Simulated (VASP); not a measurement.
```
CELL_PARAMETERS angstrom
     -1.65616     1.66900     1.62730
      1.65616    -1.66900     1.62730
      1.65616     1.66900    -1.62730
ATOMIC_POSITIONS crystal
  Nb 0.00000 0.00000 0.00000
```

The base run (VASP): PBE GGA, plane waves, VASP's PBE PAW potentials (set 64). Numerical set-up: 400 eV cut-off, 14×14×14 Γ-centred mesh, first-order Methfessel-Paxton smearing of 0.10 eV, potentials Nb_sv.

One setting is varied; ΔE counts from the base run. The base run took about 30 core-seconds. Times come from single runs on busy shared machines, so they are rough: good to a factor of about 2.

Pressures at a finite cut-off, here 400 eV, hold a Pulay part, which wasn't tested here.

```json
[
 {"setting": "base run", "cost over the base run": "reference", "electronic steps": "12", "ΔE (meV/atom)": "0.0", "pressure (GPa)": "0.63"},
 {"setting": "ISYM = 1", "cost over the base run": "within a factor of 2", "electronic steps": "12", "ΔE (meV/atom)": "0.0", "pressure (GPa)": "0.63"},
 {"setting": "SYMPREC = 1E-3", "cost over the base run": "within a factor of 2", "electronic steps": "12", "ΔE (meV/atom)": "0.0", "pressure (GPa)": "0.63"},
 {"setting": "ISYM = 0", "cost over the base run": "about 3 times", "electronic steps": "12", "ΔE (meV/atom)": "0.0", "pressure (GPa)": "0.63"},
 {"setting": "ISYM = -1", "cost over the base run": "[?]", "electronic steps": "12", "ΔE (meV/atom)": "0.0", "pressure (GPa)": "0.63"}
]
```

Question: What belongs in the gaps?

Answer: 
- ISYM = -1, cost over the base run: about 6 times

Left out are runs that failed, have no time on record or changed the cell.

The compound is Nb in the bcc structure. The cell was not relaxed at this level, it is distorted from the ideal structure.
